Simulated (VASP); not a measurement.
Wanted: the native input for a VASP 6.6.1 run.

```
Task                   : relaxation of the atoms
Functional             : r2SCAN
Potentials or basis    : VASP PAW PBE potentials, release 64 (W_sv, C, O)
Cutoff                 : 520 eV
k mesh                 : 1 × 1 × 1
Occupations            : gaussian, width 0.01 eV
Spin                   : no spin polarisation
Further INCAR settings : ALGO = Normal; EDIFF = 1e-07; IBRION = 2; EDIFFG = -0.02; NSW = 60
```

The structure of WC6O6 lies in POSCAR:

```
WC6O6
1.0
   15.0000000000      0.0000000000      0.0000000000
    0.0000000000     15.3000000000      0.0000000000
    0.0000000000      0.0000000000     15.6000000000
W C O
1 6 6
Direct
    0.5000000000      0.5000000000      0.5000000000
    0.6373333300      0.5000000000      0.5000000000
    0.3626666700      0.5000000000      0.5000000000
    0.5000000000      0.6346405200      0.5000000000
    0.5000000000      0.3653594800      0.5000000000
    0.5000000000      0.5000000000      0.6320512800
    0.5000000000      0.5000000000      0.3679487200
    0.7140000000      0.5000000000      0.5000000000
    0.2860000000      0.5000000000      0.5000000000
    0.5000000000      0.7098039200      0.5000000000
    0.5000000000      0.2901960800      0.5000000000
    0.5000000000      0.5000000000      0.7057692300
    0.5000000000      0.5000000000      0.2942307700
```

The input as run:

INCAR

```
SYSTEM = WC6O6
PREC = Accurate ; ENCUT = 520
EDIFF = 1E-7 ; ISMEAR = 0
SIGMA = 0.01 ; LREAL = .False.
LASPH = .True. ; NELM = 80
ALGO = Normal ; ISIF = 2
LWAVE = .False. ; LCHARG = .False.
METAGGA = R2SCAN ; LMIXTAU = .True.
IBRION = 2 ; NSW = 60
EDIFFG = -0.02
```

KPOINTS

```
Automatic mesh
0
Gamma
  1 1 1
  0 0 0
```

Potentials or basis: VASP PAW PBE potentials, release 64 (W_sv, C, O).

Command:

```console
$ cat potpaw_PBE.64/W_sv/POTCAR potpaw_PBE.64/C/POTCAR potpaw_PBE.64/O/POTCAR > POTCAR
$ mpirun -np 4 vasp_gam > vasp.out
```

Results of the run:

```json
{
 "Energy gained by relaxing": "0.6 meV/atom",
 "Ionic steps": "5",
 "Largest force after relaxing": "0.010 eV/Å",
 "Gap between the frontier levels": "3.81 eV"
}
```

Caveat: the standard files for N, O and F lose accuracy on very short bonds; the PAW data sets were made with another functional, which shifts forces and pressure a little; spin-orbit coupling is left out, which moves the levels of the heavy elements.

Run time: 35 min on 4 MPI ranks on Intel(R) Xeon(R) 6975P-C (Granite Rapids), with other jobs on the host, peak memory 1.4 GiB a rank.
